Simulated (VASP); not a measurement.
The cell holds one MoTe$_{2}$ (2H layered) bilayer, with vacuum along c. Ionisation potential and electron affinity count from the cell's own band edges, surface states included.

Given:

```
CELL_PARAMETERS angstrom
      3.49475     0.00000     0.00000
     -1.74738     3.02655     0.00000
      0.00000     0.00000    26.64990
ATOMIC_POSITIONS crystal
  Te 0.33333 0.66667 0.43650
  Te 0.33333 0.66667 0.30098
  Te 0.66667 0.33333 0.69902
  Te 0.66667 0.33333 0.56350
  Mo 0.66667 0.33333 0.36864
  Mo 0.33333 0.66667 0.63136
```

The numbers are results of PBEsol GGA, VASP's PBE PAW potentials (set 64) (plane waves; VASP), not measurements. Numerical set-up: 400 eV cut-off, 12×12×1 Γ-centred mesh, Gaussian smearing of 0.050 eV, potentials Te Mo_sv.

| Item | Value |
|---|---|
| energy to cut it from the bulk, per area | 7.8 meV/Å² |
| ionisation potential | 4.89 eV |
| electron affinity | 3.86 eV |

The cell is a sheet with vacuum, built from MoTe2 (2H layered). PBEsol has no term for long-range dispersion, which holds such layers together, so the energy to cut the sheet from the bulk comes out too low.
